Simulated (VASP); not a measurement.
VASP runs on Ni3Sn (space group Pmmn) share one base input (PBEsol GGA, plane waves, VASP's PBE PAW potentials (set 64)) and change the settings named in each case.

### KPOINTS
```
Automatic mesh
0
Gamma
4 3 4
0 0 0
```

INCAR:
```
NELM = 100
ENCUT = 300   # plane-wave cut-off (eV)
ISMEAR = 0
PREC = Accurate
LMAXMIX = 4
LASPH = .TRUE.
EDIFF = 1E-6   # SCF stop (eV)
ISIF = 2   # forces and stress, cell fixed
GGA = PS   # PBEsol
LREAL = .FALSE.   # projection in real space or not
LWAVE = .FALSE.
ALGO = Normal
LCHARG = .FALSE.
SIGMA = 0.272
SYSTEM = Ni3Sn
```

POSCAR:
```
Ni3Sn
1
    4.1909020000     0.0000000000     0.0000000000
    0.0000000000     5.2359940000     0.0000000000
    0.0000000000     0.0000000000     4.4613910000
Ni Sn
6 2
Direct
  0.5000000000   0.7481500000   0.8310500000
  0.5000000000   0.2518500000   0.8310500000
  0.0000000000   0.7518500000   0.1689500000
  0.0000000000   0.2481500000   0.1689500000
  0.0000000000   0.5000000000   0.6957000000
  0.5000000000   0.0000000000   0.3043000000
  0.5000000000   0.5000000000   0.3296900000
  0.0000000000   0.0000000000   0.6703100000
```

POTCAR, in this order: Ni Sn_d (PBE.64 set). Program: vasp_std.

```
change                                                                                                                                                                                      E(σ→0) (eV/atom)  pressure (GPa)  −TS (eV)
------------------------------------------------------------------------------------------------------------------------------------------------------------------------------------------  ----------------  --------------  --------
base run                                                                                                                                                                                             -5.8944            2.76   -0.1792
GGA removed, POTCAR Ni Sn_d (LDA.64 set)                                                                                                                                                             -6.3026           -3.37   -0.1755
GGA_COMPAT = .FALSE., LNONCOLLINEAR = .TRUE., LSORBIT = .TRUE., MAGMOM = 0.0 0.0 0.0 0.0 0.0 0.0 0.0 0.0 0.0 0.0 0.0 0.0 0.0 0.0 0.0 0.0 0.0 0.0 0.0 0.0 0.0 0.0 0.0 0.0, program vasp_ncl               ___             ___       ___
KPOINTS 5×4×4 Γ-centred mesh                                                                                                                                                                         -5.8894            2.97   -0.2123
```

### Question
Complete the blanks.

### Answer

- GGA_COMPAT = .FALSE., LNONCOLLINEAR = .TRUE., LSORBIT = .TRUE., MAGMOM = 0.0 0.0 0.0 0.0 0.0 0.0 0.0 0.0 0.0 0.0 0.0 0.0 0.0 0.0 0.0 0.0 0.0 0.0 0.0 0.0 0.0 0.0 0.0 0.0, program vasp_ncl, E(σ→0) (eV/atom): -5.9136
- GGA_COMPAT = .FALSE., LNONCOLLINEAR = .TRUE., LSORBIT = .TRUE., MAGMOM = 0.0 0.0 0.0 0.0 0.0 0.0 0.0 0.0 0.0 0.0 0.0 0.0 0.0 0.0 0.0 0.0 0.0 0.0 0.0 0.0 0.0 0.0 0.0 0.0, program vasp_ncl, pressure (GPa): 2.78
- GGA_COMPAT = .FALSE., LNONCOLLINEAR = .TRUE., LSORBIT = .TRUE., MAGMOM = 0.0 0.0 0.0 0.0 0.0 0.0 0.0 0.0 0.0 0.0 0.0 0.0 0.0 0.0 0.0 0.0 0.0 0.0 0.0 0.0 0.0 0.0 0.0 0.0, program vasp_ncl, −TS (eV): -0.1802

Energies of different potentials or functionals have different zeros.

The structure comes from a computed database's Ni3Sn entry; how it stands against other phases isn't given here. The cell was not relaxed at this level, its lattice was scaled by up to 2.5 %. The run is not spin-polarised, so no magnetic state was tried.
